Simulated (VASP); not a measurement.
**SnTe (relaxed from the layer:h-BN structure): computed properties**

Level of theory: r2SCAN meta-GGA, VASP's PBE PAW potentials (set 64) (plane waves; VASP).

```yaml
space_group: P-6m2 (187)
cell: a = b = 5.167 Å, c = 13.986 Å, α = β = 90.00°, γ = 120.00°
band gap (over mesh and band path): none (metal, semimetal or under 0.01 eV)
```

```
SnTe
1.0
    5.16728     0.00000     0.00000
   -2.58364     4.47499     0.00000
    0.00000     0.00000    13.98566
Sn Te
1 1
Direct
  0.66667   0.33333   0.50000
  0.33333   0.66667   0.50000
```

The cell holds vacuum, so volume and density refer to the whole cell. The cell holds a wide vacuum, so values per volume refer to the whole cell. Unless said otherwise, spin-orbit coupling is left out, though it shifts the bands of the heavy elements here.

The cell is a hypothetical flat honeycomb sheet, one atom thick, with vacuum. Symmetry kept it flat in the relaxation, so it may be unstable against buckling, and the missing gap belongs to this flat form only. The length c is just the spacing between repeated sheets, not a property of the material.
